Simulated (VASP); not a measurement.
Output of a VASP run:

File OSZICAR:
```
       N       E                     dE             d eps       ncg     rms          rms(c)
DAV:   1     0.164937209132E+01    0.16494E+01   -0.39823E+03  2096   0.895E+02
DAV:   2    -0.238505092990E+02   -0.25500E+02   -0.25095E+02  2912   0.130E+02
DAV:   3    -0.241347632900E+02   -0.28425E+00   -0.28211E+00  2696   0.164E+01
DAV:   4    -0.241356283429E+02   -0.86505E-03   -0.88902E-03  3216   0.730E-01
DAV:   5    -0.241356291809E+02   -0.83801E-06   -0.86123E-06  2792   0.160E-02    0.619E+00
DAV:   6    -0.216656151386E+02    0.24700E+01   -0.33598E+00  2400   0.132E+01    0.320E+00
DAV:   7    -0.214978293133E+02    0.16779E+00   -0.63872E-01  2800   0.589E+00    0.996E-01
DAV:   8    -0.214879724706E+02    0.98568E-02   -0.21696E-01  2320   0.495E+00    0.556E-01
DAV:   9    -0.215699813671E+02   -0.82009E-01   -0.50776E-02  2256   0.227E+00    0.256E-01
DAV:  10    -0.215726579801E+02   -0.26766E-02   -0.13519E-02  2344   0.133E+00    0.136E-01
DAV:  11    -0.215720639513E+02    0.59403E-03   -0.20689E-03  2312   0.577E-01    0.470E-02
DAV:  12    -0.215717152499E+02    0.34870E-03   -0.48928E-04  2328   0.288E-01    0.117E-02
DAV:  13    -0.215716796729E+02    0.35577E-04   -0.61578E-05  2632   0.105E-01    0.344E-03
DAV:  14    -0.215716910268E+02   -0.11354E-04   -0.53822E-06  2712   0.303E-02    0.209E-03
DAV:  15    -0.215716871091E+02    0.39177E-05   -0.14941E-06  2376   0.162E-02    0.108E-03
DAV:  16    -0.215716890837E+02   -0.19746E-05   -0.44398E-07  2224   0.100E-02    0.347E-04
DAV:  17    -0.215716886235E+02    0.46022E-06   -0.92466E-08  1560   0.435E-03    0.173E-04
DAV:  18    -0.215716882573E+02    0.36616E-06   -0.26414E-08  1200   0.167E-03    0.880E-05
DAV:  19    -0.215716883419E+02   -0.84550E-07   -0.37470E-09  1104   0.726E-04
   1 F= -.21571688E+02 E0= -.21571688E+02  d E =0.000000E+00
       N       E                     dE             ncg
```

**OUTCAR**
```
------------------------ aborting loop because EDIFF is reached ----------------------------------------
  FORCE on cell =-STRESS in cart. coord.  units (eV):
  Direction    XX          YY          ZZ          XY          YZ          ZX
  --------------------------------------------------------------------------------------
  Total        0.1689077      0.1689077     -0.3203104      0.0000000     -0.0000000      0.0000000
  in kB       10.6979088     10.6979050    -20.2871182      0.0000000     -0.0000000      0.0000000
  external PRESSURE =       0.3695652 kB  Pullay stress =       0.0000000 kB
  volume of cell :       25.30
      direct lattice vectors                 reciprocal lattice vectors
     1.494234175 -2.588089054  0.000000000     0.334619572 -0.193192734  0.000000000
     1.494234175  2.588089054  0.000000000     0.334619572  0.193192734  0.000000000
     0.000000000  0.000000000  3.270644388     0.000000000  0.000000000  0.305750146
 POSITION                                       TOTAL-FORCE (eV/Angst)
 -----------------------------------------------------------------------------------
      0.00000      0.00000      0.00000        -0.000000      0.000000      0.000000
      1.49423      0.86270      1.63532        -0.000000      0.000000      0.000000
      1.49423     -0.86270      1.63532         0.000000     -0.000000      0.000000
 -----------------------------------------------------------------------------------
    total drift:                                0.000000     -0.000000      0.000000
  FREE ENERGIE OF THE ION-ELECTRON SYSTEM (eV)
  ---------------------------------------------------
  free  energy   TOTEN  =       -21.5716883419 eV

  energy  without entropy=      -21.5716883419  energy(sigma->0) =      -21.57168834

 total charge

# of ion       s       p       d       tot
------------------------------------------
    1        0.343   0.360   0.000   0.704
    2        0.690   1.358   0.000   2.048
    3        0.690   1.358   0.000   2.048
--------------------------------------------------
tot          1.723   3.077   0.000   4.800
```
(Selected blocks of OUTCAR.)

POSCAR:
```
AlB2
1
    1.4942341747    -2.5880890536     0.0000000000
    1.4942341747     2.5880890536    -0.0000000000
   -0.0000000000    -0.0000000000     3.2706443878
Al B
1 2
Direct
  0.0000000000   0.0000000000   1.0000000000
  0.3333330000   0.6666670000   0.5000000000
  0.6666670000   0.3333330000   0.5000000000
```

### Question
Write an INCAR and KPOINTS that could have produced this output.

### Answer
One answer among several that fit: the input of the run itself, r2SCAN meta-GGA, plane waves, VASP's PBE PAW potentials (set 64).

**KPOINTS**
```
Automatic
0
G
13 13 11
```

### KPOINTS_OPT
```
k-points along high-symmetry lines
6
Line-mode
Reciprocal
  0.000000   0.000000   0.000000 ! GAMMA
  0.000000   0.500000   0.000000 ! M

  0.000000   0.500000   0.000000 ! M
 -0.333333   0.666667   0.000000 ! K

 -0.333333   0.666667   0.000000 ! K
  0.000000   0.000000   0.000000 ! GAMMA

  0.000000   0.000000   0.000000 ! GAMMA
  0.000000   0.000000   0.500000 ! A

  0.000000   0.000000   0.500000 ! A
  0.000000   0.500000   0.500000 ! L

  0.000000   0.500000   0.500000 ! L
 -0.333333   0.666667   0.500000 ! H

 -0.333333   0.666667   0.500000 ! H
  0.000000   0.000000   0.500000 ! A

  0.000000   0.500000   0.500000 ! L
  0.000000   0.500000   0.000000 ! M

 -0.333333   0.666667   0.500000 ! H
 -0.333333   0.666667   0.000000 ! K
```

INCAR:
```
ALGO=Normal
EDIFF=1E-7
ENCUT=520
ISIF=2
ISMEAR=-5
LASPH=.True.
LCHARG=.False.
LEFG=.True.
LMIXTAU=.True.
LORBIT=11
LREAL=.False.
LWAVE=.False.
METAGGA=R2SCAN
NEDOS=601
NELM=100
PREC=Accurate
SYSTEM=AlB2
```

POTCAR, in this order: Al B (PBE.64 set). Program: vasp_std.

For a metal the tetrahedron method with Blöchl corrections gives inexact stress and forces.

The compound is AlB2 in the AlB2 type structure. It was relaxed first. The electron count is odd and the run is not spin-polarised, which forces a metal.
